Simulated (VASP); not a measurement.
All values below come from PBE GGA, VASP's PBE PAW potentials (set 64) (plane waves; VASP).

The input files of a VASP run:

### KPOINTS
```
Automatic mesh
0
Gamma
5 5 3
0 0 0
```

**POSCAR**
```
Ca(CdAs)2
1
    4.4507505095    -0.0000000000     0.0000000000
   -2.2253752548     3.8544627927    -0.0000000000
    0.0000000000    -0.0000000000     7.2053963748
Ca Cd As
1 2 2
Direct
  0.0000000000   1.0000000000   0.0000000000
  0.3333330000   0.6666670000   0.6338632393
  0.6666670000   0.3333330000   0.3661367607
  0.3333330000   0.6666670000   0.2339741644
  0.6666670000   0.3333330000   0.7660258356
```

INCAR:
```
SYSTEM = Ca(CdAs)2
PREC = Accurate; ENCUT = 400; LREAL = .False.
LASPH = .True.
EDIFF = 1E-6; NELM = 100; ALGO = Normal
LMAXMIX = 4
ISMEAR = 0; SIGMA = 0.05
GGA = PE
LWAVE = .False.; LCHARG = .True.
```

POTCAR, in this order: Ca_sv Cd As (PBE.64 set). Program: vasp_std.

The run wrote:

**OUTCAR**
```
 ion  position               nearest neighbor table
   1  0.000  0.000  0.000-
   2  0.333  0.667  0.634-   5 2.74   5 2.74   5 2.74   4 2.88   3 3.21   3 3.21   3 3.21
   3  0.667  0.333  0.366-   4 2.74   4 2.74   4 2.74   5 2.88   2 3.21   2 3.21   2 3.21
   4  0.333  0.667  0.234-   3 2.74   3 2.74   3 2.74   2 2.88
   5  0.667  0.333  0.766-   2 2.74   2 2.74   2 2.74   3 2.88
  LATTYP: Found a hexagonal cell.
 ALAT       =     4.4507505095
 C/A-ratio  =     1.6189171600
 Subroutine PRICEL returns:
 Original cell was already a primitive cell.
 Subroutine GETGRP returns: Found 12 space group operations
The static configuration has the point symmetry D_3d.
The dynamic configuration has the point symmetry D_3d.
 Subroutine INISYM returns: Found 12 space group operations
 Subroutine IBZKPT returns following result:
 Found     12 irreducible k-points:

 Following reciprocal coordinates:
            Coordinates               Weight
  0.000000  0.000000  0.000000      1.000000
  0.200000 -0.000000  0.000000      6.000000
  0.400000 -0.000000  0.000000      6.000000
  0.200000  0.200000  0.000000      6.000000
  0.400000  0.200000  0.000000      6.000000
  0.000000  0.000000  0.333333      2.000000
  0.200000 -0.000000  0.333333      6.000000
  0.000000  0.200000  0.333333      6.000000
  0.400000 -0.000000  0.333333      6.000000
  0.000000  0.400000  0.333333      6.000000
  0.200000  0.200000  0.333333     12.000000
  0.400000  0.200000  0.333333     12.000000
   k-points           NKPTS =     12   k-points in BZ     NKDIM =     12   number of bands    NBANDS=     26
   number of dos      NEDOS =    301   number of ions     NIONS =      5
   total plane-waves  NPLWV =  43200
   dimension x,y,z NGX =    30 NGY =   30 NGZ =   48
   dimension x,y,z NGXF=    60 NGYF=   60 NGZF=   96
   ions per type =               1   2   2
   PREC   = accura    normal or accurate (medium, high low for compatibility)
   ISTART =      0    job   : 0-new  1-cont  2-samecut
...
```

**OSZICAR**
```
       N       E                     dE             d eps       ncg     rms          rms(c)
DAV:   1     0.284643324561E+03    0.28464E+03   -0.18659E+04   624   0.130E+03
DAV:   2    -0.137688256038E+01   -0.28602E+03   -0.28172E+03   668   0.357E+02
DAV:   3    -0.166065006064E+02   -0.15230E+02   -0.15165E+02   878   0.797E+01
DAV:   4    -0.170277721277E+02   -0.42127E+00   -0.42087E+00  1000   0.950E+00
DAV:   5    -0.170316234338E+02   -0.38513E-02   -0.38497E-02   822   0.876E-01    0.768E+00
DAV:   6    -0.157290337007E+02    0.13026E+01   -0.48829E+00   748   0.156E+01    0.667E+00
DAV:   7    -0.157030166388E+02    0.26017E-01   -0.85425E-01   734   0.441E+00    0.349E+00
DAV:   8    -0.157048263480E+02   -0.18097E-02   -0.71452E-02   686   0.261E+00    0.468E-01
DAV:   9    -0.157039691131E+02    0.85723E-03   -0.16478E-02   742   0.114E+00    0.944E-02
DAV:  10    -0.157041778206E+02   -0.20871E-03   -0.17784E-03   868   0.271E-01    0.553E-02
DAV:  11    -0.157042770553E+02   -0.99235E-04   -0.22831E-04   734   0.811E-02    0.253E-02
DAV:  12    -0.157043087246E+02   -0.31669E-04   -0.53100E-05   732   0.397E-02    0.132E-02
DAV:  13    -0.157043085403E+02    0.18436E-06   -0.50016E-06   638   0.143E-02
   1 F= -.15704309E+02 E0= -.15704303E+02  d E =-.118409E-04
```

### OUTCAR
```
------------------------ aborting loop because EDIFF is reached ----------------------------------------
  FORCE on cell =-STRESS in cart. coord.  units (eV):
  Direction    XX          YY          ZZ          XY          YZ          ZX
  --------------------------------------------------------------------------------------
  Total       -0.0834961     -0.0834960     -0.0903676      0.0000000      0.0000000      0.0000000
  in kB       -1.0822349     -1.0822348     -1.1713004      0.0000000      0.0000000      0.0000000
  external PRESSURE =      -1.1119234 kB  Pullay stress =       0.0000000 kB
  volume of cell :      123.61
      direct lattice vectors                 reciprocal lattice vectors
     4.450750509  0.000000000  0.000000000     0.224681208  0.129719763  0.000000000
    -2.225375255  3.854462793  0.000000000     0.000000000  0.259439526  0.000000000
     0.000000000  0.000000000  7.205396375     0.000000000  0.000000000  0.138784870
 POSITION                                       TOTAL-FORCE (eV/Angst)
 -----------------------------------------------------------------------------------
      0.00000      0.00000      0.00000         0.000000      0.000000      0.000000
     -0.00000      2.56964      4.56724         0.000000     -0.000000      0.003465
      2.22538      1.28482      2.63816        -0.000000      0.000000     -0.003465
     -0.00000      2.56964      1.68588         0.000000     -0.000000      0.012500
      2.22538      1.28482      5.51952        -0.000000      0.000000     -0.012500
 -----------------------------------------------------------------------------------
    total drift:                                0.000000      0.000000      0.000000
  FREE ENERGIE OF THE ION-ELECTRON SYSTEM (eV)
  ---------------------------------------------------
  free  energy   TOTEN  =       -15.7043085403 eV

  energy  without entropy=      -15.7042966993  energy(sigma->0) =      -15.70430262
```
(Selected blocks of OUTCAR.)

The structure comes from a computed database's CaCd2As2 entry (P-3m1); how it stands against other phases isn't given here. It was relaxed first.
